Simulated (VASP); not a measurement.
# Cd4TeSe3 (P1) in VASP: single point with PBEsol

Aim: the single point of Cd4TeSe3 with PBEsol.

All numbers are computed with VASP 6.6.1; they aren't measurements. Logs are shortened: lines on timing, memory, paths and dates and some standing lists are left out, and cuts for length are marked.

## 1. The cell of the first run

The typed cell holds 64 atoms: a = 12.365 Å, b = 12.365 Å, c = 12.365 Å, α = 90.00°, β = 90.00°, γ = 90.00°.

## 2. Single point, PBEsol

Contents of INCAR:

```
SYSTEM = Cd4TeSe3
  PREC = Accurate
  ENCUT = 500
  EDIFF = 1E-6
  ISMEAR = -1
  SIGMA = 0.05
  LREAL = Auto
  LASPH = .TRUE.
  NELM = 120
  ALGO = Normal
  ISIF = 2
  LWAVE = .FALSE.
  LCHARG = .TRUE.
  GGA = PS
  LELF = .TRUE.
  LVHAR = .TRUE.
  NBANDS = 326
  ISYM = -1
  GGA_COMPAT = .FALSE.
```

Contents of KPOINTS:

```
explicit points
1
Reciprocal
  0.25000000   0.25000000   0.25000000 1
```

Contents of POSCAR:

```
Cd4TeSe3
1.0
   12.3649177605      0.0000000000      0.0000000000
    0.0000000000     12.3649177605      0.0000000000
    0.0000000000      0.0000000000     12.3649177605
Cd Te Se
32 8 24
Direct
    0.9930860000      0.9917030000      0.9919570000
    0.0082240000      0.9899370000      0.5078890000
    0.0078510000      0.5101160000      0.9913940000
    0.9928740000      0.5080230000      0.5077500000
    0.4988210000      0.9840490000      0.9982610000
    0.5028780000      0.9963140000      0.5031970000
    0.5081540000      0.5083510000      0.9916820000
    0.4925640000      0.5094480000      0.5075460000
    0.2437960000      0.2572390000      0.9904380000
    0.2561960000      0.2432330000      0.5090990000
    0.2510360000      0.7508660000      0.9971540000
    0.2497760000      0.7489580000      0.5026340000
    0.7499550000      0.2494670000      0.9846990000
    0.7511600000      0.2507500000      0.5142850000
    0.7515840000      0.7491530000      0.9965760000
    0.7491790000      0.7509180000      0.5027400000
    0.2565610000      0.9907620000      0.2567470000
    0.2447690000      0.9903810000      0.7445830000
    0.2497330000      0.5158670000      0.2503360000
    0.2510730000      0.5030560000      0.7483630000
    0.7513560000      0.9836450000      0.2507240000
    0.7497790000      0.9969800000      0.7485930000
    0.7493590000      0.5148320000      0.2501830000
    0.7512560000      0.5047820000      0.7486910000
    0.9994970000      0.2503720000      0.2507260000
    0.0010970000      0.2491000000      0.7483150000
    0.0012750000      0.7509470000      0.2506080000
    0.9994340000      0.7489510000      0.7490290000
    0.4937100000      0.2426180000      0.2571150000
    0.5063740000      0.2564810000      0.7433780000
    0.5008250000      0.7487890000      0.2510210000
    0.4998040000      0.7507650000      0.7486890000
    0.1261920000      0.1176960000      0.1221230000
    0.6261760000      0.1194340000      0.1225270000
    0.3761180000      0.3807990000      0.1226070000
    0.8744110000      0.3812480000      0.1182930000
    0.3762620000      0.1220900000      0.8688950000
    0.8746680000      0.1179550000      0.3813870000
    0.1277720000      0.3791790000      0.3816070000
    0.6237790000      0.3792010000      0.3801590000
    0.1250900000      0.1219750000      0.6272980000
    0.1248620000      0.6318230000      0.1220020000
    0.1250000000      0.6269450000      0.6266860000
    0.6248730000      0.1213260000      0.6270840000
    0.6248290000      0.6315080000      0.1217880000
    0.6249400000      0.6276080000      0.6265740000
    0.3745760000      0.3773030000      0.6268680000
    0.3745110000      0.8676350000      0.1263490000
    0.3754100000      0.8718670000      0.6233450000
    0.8758100000      0.3775840000      0.6308770000
    0.8759450000      0.8678120000      0.1219480000
    0.8746690000      0.8718500000      0.6267980000
    0.3747230000      0.1174440000      0.3819350000
    0.3752250000      0.6311220000      0.3773970000
    0.3750690000      0.6273370000      0.8718200000
    0.8755720000      0.1216990000      0.8676830000
    0.8752240000      0.6315210000      0.3773170000
    0.8750440000      0.6272850000      0.8716640000
    0.1225580000      0.3798080000      0.8666680000
    0.1269610000      0.8696340000      0.3768690000
    0.1231870000      0.8699560000      0.8724420000
    0.6269070000      0.3795830000      0.8680760000
    0.6228950000      0.8697590000      0.3776550000
    0.6271940000      0.8700910000      0.8712210000
```

Potentials or basis: VASP PAW PBE potentials, release 64 (Cd, Te, Se).

Launch:

```bash
$ cat potpaw_PBE.64/Cd/POTCAR potpaw_PBE.64/Te/POTCAR potpaw_PBE.64/Se/POTCAR > POTCAR
$ mpirun -np 1 vasp_std > vasp.out
```

OUTCAR:

```text
SYSTEM = Cd4TeSe3
   PREC = Accurate
   ENCUT = 500
   EDIFF = 1E-6
   ISMEAR = -1
   LREAL = Auto
   LASPH = .TRUE.
   NELM = 120
   ISIF = 2
   GGA = PS
   ISYM = -1

 ion  position               nearest neighbor table
   1  0.993  0.992  0.992-  51 2.65  61 2.65  56 2.66  33 2.78
   2  0.008  0.990  0.508-  41 2.63  60 2.64  52 2.65  38 2.77
   3  0.008  0.510  0.991-  42 2.64  59 2.64  58 2.64  36 2.78
   4  0.993  0.508  0.508-  43 2.64  50 2.65  57 2.66  39 2.78
   5  0.499  0.984  0.998-  48 2.63  64 2.64  34 2.76  37 2.79
   6  0.503  0.996  0.503-  53 2.65  44 2.65  49 2.66  63 2.66
[... 56 lines left out ...]
  63  0.623  0.870  0.378-  31 2.64  21 2.64  16 2.64   6 2.66
  64  0.627  0.870  0.871-  32 2.64   5 2.64  15 2.65  22 2.66

IMPORTANT INFORMATION: All symmetrisations will be switched off!
NOSYMM: (Re-)initialisation of all symmetry stuff for point group C_1.

----------------------------------------------------------------------------------------

                                     Primitive cell

  volume of cell :    1890.4870

  direct lattice vectors                    reciprocal lattice vectors
    12.364917760  0.000000000  0.000000000     0.080873971  0.000000000  0.000000000
     0.000000000 12.364917760  0.000000000     0.000000000  0.080873971  0.000000000
     0.000000000  0.000000000 12.364917760     0.000000000  0.000000000  0.080873971

  length of vectors
    12.364917760 12.364917760 12.364917760     0.080873971  0.080873971  0.080873971

  position of ions in fractional coordinates (direct lattice)
     0.993086000  0.991703000  0.991957000
     0.008224000  0.989937000  0.507889000
     0.007851000  0.510116000  0.991394000
     0.992874000  0.508023000  0.507750000
     0.498821000  0.984049000  0.998261000
     0.502878000  0.996314000  0.503197000
[... 56 lines left out ...]
     0.622895000  0.869759000  0.377655000
     0.627194000  0.870091000  0.871221000

  ion indices of the primitive-cell ions
   primitive index   ion index
                 1           1
                 2           2
                 3           3
                 4           4
                 5           5
                 6           6
[... 56 lines left out ...]
                63          63
                64          64

----------------------------------------------------------------------------------------

 KPOINTS: explicit points

Read explicit list of k-points.

 Found      1 k-points:

 Following reciprocal coordinates:
            Coordinates               Weight
  0.250000  0.250000  0.250000      1.000000
   k-points           NKPTS =      1   k-points in BZ     NKDIM =      1   number of bands    NBANDS=    326
   number of dos      NEDOS =    301   number of ions     NIONS =     64
   total plane-waves  NPLWV = 729000
   dimension x,y,z NGX =    90 NGY =   90 NGZ =   90
   dimension x,y,z NGXF=   180 NGYF=  180 NGZF=  180
   ions per type =              32   8  24
   NGX,Y,Z   is equivalent  to a cutoff of  12.10, 12.10, 12.10 a.u.
   NGXF,Y,Z  is equivalent  to a cutoff of  24.20, 24.20, 24.20 a.u.
 SYSTEM =  Cd4TeSe3
   PREC   = accura    normal or accurate (medium, high low for compatibility)
   ISTART =      0    job   : 0-new  1-cont  2-samecut
   ICHARG =      2    charge: 1-file 2-atom 10-const
   ISPIN  =      1    spin polarized calculation?
   LNONCOLLINEAR =      F non collinear calculations
   LSORBIT =      F    spin-orbit coupling
   LASPH  =      T    aspherical Exc in radial PAW
   ENCUT  =  500.0 eV  36.75 Ry    6.06 a.u.  22.54 22.54 22.54*2*pi/ulx,y,z
   NELM   =    120;   NELMIN=  2; NELMDL= -5     # of ELM steps
   EDIFF  = 0.1E-05   stopping-criterion for ELM
   LREAL  =      T    real-space projection
   EDIFFG = 0.1E-04   stopping-criterion for IOM
   NSW    =      0    number of steps for IOM
   IBRION =     -1    ionic relax: 0-MD 1-quasi-New 2-CG
   NFREE  =      0    steps in history (QN), initial steepest desc. (CG)
   ISIF   =      2    stress and relaxation
   ISYM   =     -1    0-nonsym 1-usesym 2-fastsym
   POTIM  = 0.5000    time-step for ionic-motion
   TEBEG  =    0.0;   TEEND  =   0.0 temperature during run
   PSTRESS=    0.0 pullay stress
   NELECT =     576.0000    total number of electrons
   NUPDOWN=      -1.0000    fix difference up-down
   EMIN   =  10.00;   EMAX   =-10.00  energy-range for DOS
   EFERMI =   0.00;   METHOD = LEGACY
   ISMEAR =    -1;   SIGMA  =   0.05  broadening in eV -4-tet -1-fermi 0-gaus
   EFERMI_NEDOS =   21; number of points for ismear=-14 and -15
   IALGO  =     38    algorithm
   IMIX   =      4    mixing-type and parameters
     AMIX     =   0.40;   BMIX     =  1.00
     AMIX_MAG =   1.60;   BMIX_MAG =  1.00
  volume/ion in A,a.u.               =      29.54       199.34
  Fermi-wavevector in a.u.,A,eV,Ry     =   1.101601  2.081725 16.511015  1.213525
  Thomas-Fermi vector in A             =   2.238031
   LORBIT       =      0    0 simple, 1 ext, 2 COOP (PROOUT), +10 PAW based schemes
   GGA     = PS    functional components
   LHFCALC =     F    Hartree Fock is set to
   AEXX    =    0.0000 exact exchange contribution
   IVDW    =     0    specifies the selected vdW correction
   LEPSILON=     F    determine dielectric tensor
   LRPA    =     F    only Hartree local field effects (RPA)
 non-spin polarized calculation
  energy-cutoff  :      500.00
  volume of cell :     1890.49
 maximum number of plane-waves:     48002
 NGX is ok and might be reduce to    90
   NGX = 45   NGY = 45   NGZ = 45

 number of electron     576.0000009 magnetization

 Free energy of the ion-electron system (eV)
  ---------------------------------------------------
  ext. energy  EPLUGINS =         0.00000000
  ---------------------------------------------------
  free energy    TOTEN  =      -191.71751937 eV

  energy without entropy =     -191.71751834  energy(sigma->0) =     -191.71751886

 E-fermi :   1.9510     XC(G=0):  -9.0233

 val. band max:        1.1879749779   @ k =   0.2500   0.2500   0.2500
 cond. band min:       2.6992557033   @ k =   0.2500   0.2500   0.2500
 fundamental gap:      1.5112807253
 Fermi energy:         1.9509836931

 k-point     1 :       0.2500    0.2500    0.2500
  band No.  band energies     occupation
      1     -11.3643      2.00000
      2     -11.2829      2.00000
      3     -11.2581      2.00000
      4     -11.2252      2.00000
      5     -11.2042      2.00000
      6     -11.1660      2.00000
[... 292 lines left out ...]
    299       4.1825      0.00000
    300       4.3220      0.00000
 [bands above 300 left out]

------------------------ aborting loop because EDIFF is reached ----------------------------------------

  FORCE on cell =-STRESS in cart. coord.  units (eV):
  Direction    XX          YY          ZZ          XY          YZ          ZX
  --------------------------------------------------------------------------------------
  -------------------------------------------------------------------------------------
  Total        3.5204204      3.1615855      3.3665631     -2.0363913     -2.1468375     -2.0196529
  in kB        2.9835369      2.6794263      2.8531437     -1.7258305     -1.8194330     -1.7116447
  external PRESSURE =       2.8387023 kB  Pullay stress =       0.0000000 kB

 VOLUME and BASIS-vectors are now :
 -----------------------------------------------------------------------------
  energy-cutoff  :      500.00
  volume of cell :     1890.49
      direct lattice vectors                 reciprocal lattice vectors
    12.364917760  0.000000000  0.000000000     0.080873971  0.000000000  0.000000000
     0.000000000 12.364917760  0.000000000     0.000000000  0.080873971  0.000000000
     0.000000000  0.000000000 12.364917760     0.000000000  0.000000000  0.080873971

 POSITION                                       TOTAL-FORCE (eV/Angst)
 -----------------------------------------------------------------------------------
     12.27943     12.26233     12.26547         0.000171      0.014024      0.011405
      0.10169     12.24049      6.28001        -0.004446      0.008420     -0.009582
      0.09708      6.30754     12.25851         0.001761     -0.008544      0.014786
     12.27681      6.28166      6.27829        -0.001622     -0.013378     -0.011615
      6.16788     12.16768     12.34342        -0.005086      0.012510     -0.000881
      6.21805     12.31934      6.22199         0.011621      0.011350     -0.007629
[... 56 lines left out ...]
      7.70205     10.75450      4.66967        -0.007052      0.005106      0.004243
      7.75520     10.75860     10.77258         0.005406      0.001923      0.002313
 -----------------------------------------------------------------------------------
    total drift:                                0.011282     -0.001189     -0.031090

  FREE ENERGIE OF THE ION-ELECTRON SYSTEM (eV)
  ---------------------------------------------------
  free  energy   TOTEN  =      -191.7175193730 eV

  energy  without entropy=     -191.7175183430  energy(sigma->0) =     -191.71751886
```

It took 19 min on 1 thread of Intel Xeon Platinum 8259CL at 2.50GHz (Skylake/Cascade Lake), shared host; peak memory 1.5 GiB.

Results:

```yaml
Free_energy: -191.7175 eV
Pressure: 0.3 GPa
Largest_force: 0.022 eV/Å
Band_gap_on_the_k_mesh: 1.51 eV
```

Forces in eV/Å, atoms in the order of the input:
```
Cd   0.000  0.014  0.011
Cd  -0.004  0.008 -0.010
Cd   0.002 -0.009  0.015
Cd  -0.002 -0.013 -0.012
Cd  -0.005  0.013 -0.001
Cd   0.012  0.011 -0.008
Cd  -0.005 -0.013  0.011
Cd   0.003 -0.011 -0.004
Cd   0.010 -0.003  0.011
Cd  -0.001  0.012 -0.011
Cd   0.005 -0.007  0.000
Cd   0.002 -0.005  0.000
Cd  -0.003 -0.003  0.022
Cd   0.002  0.006 -0.016
Cd  -0.001 -0.002  0.002
Cd   0.003  0.002  0.000
Cd  -0.003  0.013 -0.015
Cd   0.010  0.004  0.008
Cd   0.002 -0.009  0.000
Cd   0.010 -0.007  0.009
Cd   0.002  0.011  0.001
Cd  -0.007  0.002  0.000
Cd   0.003 -0.018 -0.001
Cd   0.002  0.000  0.004
Cd  -0.002  0.004  0.007
Cd   0.006 -0.002  0.005
Cd   0.006 -0.003 -0.001
Cd   0.000 -0.001 -0.005
Cd   0.008  0.011 -0.006
Cd  -0.003 -0.010  0.005
Cd   0.007  0.001  0.004
Cd  -0.002 -0.003  0.002
Te   0.002 -0.004  0.003
Te   0.001  0.003 -0.001
Te   0.008 -0.010 -0.003
Te   0.002  0.001 -0.001
Te   0.012  0.001 -0.015
Te   0.007 -0.002 -0.004
Te  -0.001  0.002 -0.001
Te  -0.008 -0.009 -0.012
Se  -0.004 -0.005  0.001
Se  -0.004  0.003 -0.002
Se  -0.005  0.006 -0.003
Se  -0.006 -0.006  0.007
Se  -0.001  0.000 -0.004
Se  -0.006  0.000 -0.001
Se  -0.007  0.003 -0.004
Se  -0.002  0.002  0.000
Se  -0.006 -0.003  0.006
Se   0.003  0.003 -0.007
Se  -0.002  0.006  0.000
Se  -0.001 -0.004  0.003
Se  -0.003 -0.008  0.010
Se  -0.008  0.001  0.000
Se  -0.006  0.007 -0.003
Se   0.002 -0.004 -0.002
Se  -0.001 -0.002  0.003
Se  -0.006  0.003  0.000
Se  -0.009  0.010 -0.011
Se  -0.006  0.000  0.003
Se   0.004  0.004 -0.003
Se   0.000  0.004  0.001
Se  -0.007  0.005  0.004
Se   0.005  0.002  0.002
```

Stress tensor (GPa, compression positive):
```
 0.30 -0.17 -0.17
-0.17  0.27 -0.18
-0.17 -0.18  0.29
```

Levels at points of the mesh, in eV from the valence-band top:
```
           k point  band 284  band 285  band 286  band 287  band 288  band 289  band 290  band 291  band 292  band 293
(0.25, 0.25, 0.25)     -0.42     -0.36     -0.26     -0.05      0.00      1.51      2.16      2.52      2.54      2.60
```

Caveat: the PAW data sets were made with another functional, which shifts forces and pressure a little; spin-orbit coupling is left out, which moves the levels of the heavy elements; a shifted mesh leaves out Γ, where band edges can lie.
